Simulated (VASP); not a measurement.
CdSe (zinc blende): the PBEsol gap over mesh and path against the volume, with the cell scaled uniformly; the unscaled cell has 28.086 Å³/atom, slightly below the volume of lowest energy. VASP (PAW), 400 eV cut-off, 8×8×8 Γ-centred mesh, Gaussian smearing of 0.050 eV, potentials Cd Se.  Fit the value as a straight line in ln V.

| V (Å³/atom) | PBEsol gap over mesh and path (eV) |
|---|---|
| 24.715 | 0.732 |
| 25.558 | 0.668 |
| 26.401 | 0.605 |
| 27.243 | 0.544 |
| 28.086 | 0.484 |
| 28.928 | 0.426 |

Task: Fit the rows as the text says and predict the value at 29.771.

Result: The slope against ln V is -1.95 eV, the volume deformation potential of this gap. The line misses the rows by up to 0.001 and gives 0.371 at 29.771. The run gave 0.369, -0.002 from the line.

Left out are failed runs and those whose mesh is unfit for this quantity.

The compound is CdSe in the zinc blende structure, whereas wurtzite is the usual form.
